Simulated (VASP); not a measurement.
A convergence study with VASP on PbS (rock salt): a few settings are varied, all else stays as given below, so the limit is that of these other settings. The cell's lengths are 1 % over those of the tabulated start and one atom is moved, so it is off equilibrium.

```yaml
crystal:
  lattice:
    - [0.00000, 2.99970, 2.99970]
    - [2.99970, 0.00000, 2.99970]
    - [2.99970, 2.99970, 0.00000]
  atoms:
    - { symbol: Pb, position: [0.00000, 0.00000, 0.00000] }
    - { symbol: S, position: [0.48990, 0.51010, 0.51010] }
```

The numbers are results of PBE GGA, VASP's PBE PAW potentials (set 64) (plane waves; VASP), not measurements. The last row used: 900 eV cut-off, 7×7×7 Γ-centred mesh, Gaussian smearing of 0.050 eV, potentials Pb_d S_h.

Unless said otherwise, spin-orbit coupling is left out, though it shifts the bands of the heavy elements here. Gaps are read on the run's mesh. This odd Γ-centred mesh leaves out the L point, where rock-salt PbS has its band edges, so the gaps shown are well above the true PBE gap, and their steadiness says nothing about the mesh. Energies of different potentials or hybrids have different zeros.

| setting | E (eV/atom) | pressure (GPa) | gap on the mesh (eV) | plane waves |
|---|---|---|---|---|
| ENCUT = 300, POTCAR Pb_d S | -4.3834 | -0.25 | 1.017 | 646 |
| ENCUT = 400, POTCAR Pb_d S | -4.3852 | 0.20 | 1.017 | 990 |
| ENCUT = 520, POTCAR Pb_d S | -4.3853 | 0.20 | 1.017 | 1468 |
| ENCUT = 700, POTCAR Pb_d S | -4.3854 | 0.25 | 1.017 | 2285 |
| ENCUT = 900, POTCAR Pb_d S | -4.3854 | 0.25 | 1.017 | 3338 |
| ENCUT = 300, POTCAR Pb S | (withheld) | (withheld) | 1.017 | 646 |
| ENCUT = 400, POTCAR Pb S | -4.4040 | -0.12 | 1.017 | 990 |
| ENCUT = 520, POTCAR Pb S | -4.4040 | -0.13 | 1.017 | 1468 |
| ENCUT = 700, POTCAR Pb S | -4.4042 | -0.11 | 1.017 | 2285 |
| ENCUT = 900, POTCAR Pb S | -4.4042 | -0.11 | 1.017 | 3338 |
| ENCUT = 300, POTCAR Pb_d S_h | -4.3838 | -0.30 | 1.018 | 646 |
| ENCUT = 400, POTCAR Pb_d S_h | -4.3848 | 0.09 | 1.018 | 990 |
| ENCUT = 520, POTCAR Pb_d S_h | -4.3851 | 0.18 | 1.017 | 1468 |
| ENCUT = 700, POTCAR Pb_d S_h | -4.3853 | (withheld) | 1.017 | 2285 |
| ENCUT = 900, POTCAR Pb_d S_h | -4.3852 | 0.26 | 1.017 | 3338 |

**Question.** What belongs in the gaps?

**Answer.** 
- ENCUT = 700, POTCAR Pb_d S_h, pressure (GPa): 0.27
- ENCUT = 300, POTCAR Pb S, E (eV/atom): -4.4034
- ENCUT = 300, POTCAR Pb S, pressure (GPa): -0.22

Left out are rungs that failed or repeat a setting and relaxations that didn't move; long series are thinned to 24 rows.

The compound is PbS in the rock salt structure. The cell was not relaxed at this level, it is distorted from the ideal structure.
